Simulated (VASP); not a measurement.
Computed with PBE GGA, VASP's PBE PAW potentials (set 64) (plane waves; VASP 6.6.1).

VASP input:

**KPOINTS**
```
Automatic
0
G
3 3 3
```

File POSCAR:
```
CsSnI3
1
    6.2408659768    -0.0000000000     0.0000000000
   -0.0000000000     6.2408659768     0.0000000000
   -0.0000000000    -0.0000000000     6.2408659768
Cs Sn I
1 1 3
Direct
  0.0000000000   0.0000000000   0.0000000000
  0.5000000000   0.5000000000   0.5000000000
  0.5000000000   0.0000000000   0.5000000000
  0.0000000000   0.5000000000   0.5000000000
  0.5000000000   0.5000000000   0.0000000000
```

INCAR:
```
# general
SYSTEM =CsSnI3
PREC   =Accurate
ENCUT  =520   # plane-wave cut-off (eV)
LREAL  =.FALSE.   # projection in real space or not
LASPH  =.TRUE.   # aspherical one-centre terms

# electronic loop
EDIFF  =1E-6   # SCF stop (eV)
NELM   =100   # most electronic steps
ALGO   =Normal
LMAXMIX=4   # l cut-off of mixed one-centre charges

# smearing
ISMEAR =0   # Gaussian
SIGMA  =0.05   # width (eV)

# functional
GGA    =PE   # PBE

# ions
IBRION =2   # conjugate gradients
NSW    =60
ISIF   =3   # ions, shape and volume
EDIFFG =-0.02

# output
LWAVE  =.FALSE.
LCHARG =.FALSE.
```

POTCAR, in this order: Cs_sv Sn_d I (PBE.64 set). Program: vasp_std.

Output of the run:

### OUTCAR
```
 ion  position               nearest neighbor table
   1  0.000  0.000  0.000-
   2  0.500  0.500  0.500-   3 3.12   4 3.12   5 3.12   5 3.12   3 3.12   4 3.12
   3  0.500  0.000  0.500-   2 3.12   2 3.12
   4  0.000  0.500  0.500-   2 3.12   2 3.12
   5  0.500  0.500  0.000-   2 3.12   2 3.12
  LATTYP: Found a simple cubic cell.
 ALAT       =     6.2408659768
 Subroutine PRICEL returns:
 Original cell was already a primitive cell.
 Subroutine GETGRP returns: Found 48 space group operations
The static configuration has the point symmetry O_h .
The dynamic configuration has the point symmetry O_h .
 Subroutine INISYM returns: Found 48 space group operations
 Subroutine IBZKPT returns following result:
 Found      4 irreducible k-points:

 Following reciprocal coordinates:
            Coordinates               Weight
  0.000000  0.000000  0.000000      1.000000
  0.333333  0.000000  0.000000      6.000000
  0.333333  0.333333  0.000000     12.000000
  0.333333  0.333333  0.333333      8.000000
   k-points           NKPTS =      4   k-points in BZ     NKDIM =      4   number of bands    NBANDS=     26
   number of dos      NEDOS =    301   number of ions     NIONS =      5
   total plane-waves  NPLWV = 110592
   dimension x,y,z NGX =    48 NGY =   48 NGZ =   48
   dimension x,y,z NGXF=    96 NGYF=   96 NGZF=   96
   ions per type =               1   1   3
   PREC   = accura    normal or accurate (medium, high low for compatibility)
   ISTART =      0    job   : 0-new  1-cont  2-samecut
   ICHARG =      2    charge: 1-file 2-atom 10-const
   ISPIN  =      1    spin polarized calculation?
   LNONCOLLINEAR =      F non collinear calculations
   LSORBIT =      F    spin-orbit coupling
   INIWAV =      1    electr: 0-lowe 1-rand  2-diag
   ENCUT  =  520.0 eV  38.22 Ry    6.18 a.u.  11.60 11.60 11.60*2*pi/ulx,y,z
   NELM   =    100;   NELMIN=  2; NELMDL= -5     # of ELM steps
   EDIFF  = 0.1E-05   stopping-criterion for ELM
   LREAL  =      F    real-space projection
   NLSPLINE    = F    spline interpolate recip. space projectors
   LMAXMIX     =    4 max onsite mixed and CHGCAR
   VOSKOWN=      0    Vosko Wilk Nusair interpolation
   EDIFFG = -.2E-01   stopping-criterion for IOM
   NSW    =     60    number of steps for IOM
   NBLOCK =      1;   KBLOCK =     60    inner block; outer block
   IBRION =      2    ionic relax: 0-MD 1-quasi-New 2-CG
   NFREE  =      1    steps in history (QN), initial steepest desc. (CG)
   ISIF   =      3    stress and relaxation
   ISYM   =      2    0-nonsym 1-usesym 2-fastsym
   TEIN   =    0.0    initial temperature
   TEBEG  =    0.0;   TEEND  =   0.0 temperature during run
   SMASS  =  -3.00    Nose mass-parameter (am)
   PSTRESS=    0.0 pullay stress
   NELECT =      44.0000    total number of electrons
   EFERMI =   0.00;   METHOD = LEGACY
   ISMEAR =     0;   SIGMA  =   0.05  broadening in eV -4-tet -1-fermi 0-gaus
   IALGO  =     38    algorithm
   LDIAG  =      T    sub-space diagonalisation (order eigenvalues)
   IMIX   =      4    mixing-type and parameters
     AMIX     =   0.40;   BMIX     =  1.00
     AMIX_MAG =   1.60;   BMIX_MAG =  1.00
     AMIN     =   0.10
   GGA     = PE    functional components
   VOSKOWN =     0    Vosko Wilk Nusair interpolation
   LHFCALC =     F    Hartree Fock is set to
   LHFONE  =     F    Hartree Fock one center treatment
   AEXX    =    0.0000 exact exchange contribution
   IVDW    =     0    specifies the selected vdW correction
   LEPSILON=     F    determine dielectric tensor
   LRPA    =     F    only Hartree local field effects (RPA)
  energy-cutoff  :      520.00
  volume of cell :      243.07
      direct lattice vectors                 reciprocal lattice vectors
     6.240865977  0.000000000  0.000000000     0.160234173  0.000000000  0.000000000
...
```

**OSZICAR**
```
       N       E                     dE             d eps       ncg     rms          rms(c)
DAV:   1     0.354408302571E+03    0.35441E+03   -0.18295E+04   208   0.153E+03
DAV:   2     0.286403621654E+02   -0.32577E+03   -0.31948E+03   250   0.311E+02
DAV:   3    -0.126297143325E+02   -0.41270E+02   -0.39152E+02   250   0.121E+02
DAV:   4    -0.144055239460E+02   -0.17758E+01   -0.17744E+01   246   0.278E+01
DAV:   5    -0.144621117398E+02   -0.56588E-01   -0.56582E-01   328   0.509E+00    0.432E+00
DAV:   6    -0.142322873923E+02    0.22982E+00   -0.44498E-01   270   0.361E+00    0.287E+00
DAV:   7    -0.142142095478E+02    0.18078E-01   -0.28863E-01   260   0.231E+00    0.970E-01
DAV:   8    -0.142172346778E+02   -0.30251E-02   -0.40439E-02   232   0.141E+00    0.258E-01
DAV:   9    -0.142174656299E+02   -0.23095E-03   -0.40164E-03   246   0.484E-01    0.851E-02
DAV:  10    -0.142176009116E+02   -0.13528E-03   -0.45711E-04   248   0.116E-01    0.445E-02
DAV:  11    -0.142176494251E+02   -0.48514E-04   -0.37155E-04   232   0.128E-01    0.402E-02
DAV:  12    -0.142176497730E+02   -0.34785E-06   -0.37008E-05   256   0.316E-02    0.298E-02
DAV:  13    -0.142176483731E+02    0.13999E-05   -0.21998E-06   198   0.104E-02    0.166E-02
DAV:  14    -0.142176471446E+02    0.12285E-05   -0.43770E-06   196   0.148E-02    0.118E-03
DAV:  15    -0.142176471859E+02   -0.41335E-07   -0.33326E-07   120   0.332E-03
   1 F= -.14217647E+02 E0= -.14217647E+02  d E =-.142176E+02
```

OUTCAR:
```
------------------------ aborting loop because EDIFF is reached ----------------------------------------
  FORCE on cell =-STRESS in cart. coord.  units (eV):
  Direction    XX          YY          ZZ          XY          YZ          ZX
  --------------------------------------------------------------------------------------
  Total       -0.0209448     -0.0209448     -0.0209448     -0.0000000     -0.0000000     -0.0000000
  in kB       -0.1380548     -0.1380548     -0.1380548     -0.0000000     -0.0000000     -0.0000000
  external PRESSURE =      -0.1380548 kB  Pullay stress =       0.0000000 kB
  volume of cell :      243.07
      direct lattice vectors                 reciprocal lattice vectors
     6.240865977  0.000000000  0.000000000     0.160234173  0.000000000  0.000000000
     0.000000000  6.240865977  0.000000000     0.000000000  0.160234173  0.000000000
     0.000000000  0.000000000  6.240865977     0.000000000  0.000000000  0.160234173
 POSITION                                       TOTAL-FORCE (eV/Angst)
 -----------------------------------------------------------------------------------
      0.00000      0.00000      0.00000         0.000000      0.000000      0.000000
      3.12043      3.12043      3.12043         0.000000      0.000000      0.000000
      3.12043      0.00000      3.12043         0.000000      0.000000      0.000000
      0.00000      3.12043      3.12043         0.000000      0.000000      0.000000
      3.12043      3.12043      0.00000         0.000000      0.000000      0.000000
 -----------------------------------------------------------------------------------
    total drift:                                0.000000     -0.000000     -0.000000
  FREE ENERGIE OF THE ION-ELECTRON SYSTEM (eV)
  ---------------------------------------------------
  free  energy   TOTEN  =       -14.2176471859 eV

  energy  without entropy=      -14.2176471859  energy(sigma->0) =      -14.21764719

 reached required accuracy - stopping structural energy minimisation
```
(Selected blocks of OUTCAR.)

OUTCAR:
```
 val. band max:        1.1975751393   @ k =   0.3333   0.3333   0.3333

 cond. band min:       4.2712904699   @ k =   0.3333   0.3333   0.3333


 Fermi energy:         1.4832864108

 k-point     1 :       0.0000    0.0000    0.0000
  band No.  band energies     occupation
      1     -19.5749      2.00000
      2     -19.3026      2.00000
      3     -19.3026      2.00000
      4     -19.2839      2.00000
      5     -19.2839      2.00000
      6     -19.2839      2.00000
      7     -10.4750      2.00000
      8      -9.7956      2.00000
      9      -9.7956      2.00000
     10      -6.3627      2.00000
     11      -6.3627      2.00000
     12      -6.3627      2.00000
     13      -3.4427      2.00000
     14      -1.8850      2.00000
     15      -1.8850      2.00000
     16      -1.8850      2.00000
     17       0.4298      2.00000
     18       0.4298      2.00000
     19       0.4298      2.00000
     20       0.5809      2.00000
     21       0.5809      2.00000
     22       0.5809      2.00000
     23       4.9288      0.00000
     24       5.8850      0.00000
     25       5.8850      0.00000
     26       6.2302      0.00000

 k-point     2 :       0.3333    0.0000    0.0000
  band No.  band energies     occupation
      1     -19.5746      2.00000
      2     -19.3026      2.00000
      3     -19.3015      2.00000
      4     -19.2840      2.00000
      5     -19.2840      2.00000
      6     -19.2839      2.00000
      7     -10.3533      2.00000
      8      -9.9373      2.00000
      9      -9.7934      2.00000
     10      -6.3581      2.00000
     11      -6.3581      2.00000
     12      -6.3500      2.00000
     13      -4.1568      2.00000
     14      -1.8023      2.00000
     15      -1.8023      2.00000
     16      -0.5291      2.00000
     17       0.2624      2.00000
     18       0.2624      2.00000
     19       0.3116      2.00000
     20       0.4852      2.00000
     21       0.4852      2.00000
     22       0.7349      2.00000
...
```

Unless said otherwise, spin-orbit coupling is left out, though it shifts the bands of the heavy elements here.

The compound is CsSnI3 in the cubic perovskite structure, the ideal cubic form; the compound distorts at low or room temperature. It was relaxed first. The start is the result of an earlier pass. The Γ-centred 3×3×3 mesh misses the R point (1/2, 1/2, 1/2), where the band edges of cubic CsSnI3 lie, so the valence band maximum and conduction band minimum in the output give a gap that is far too wide.
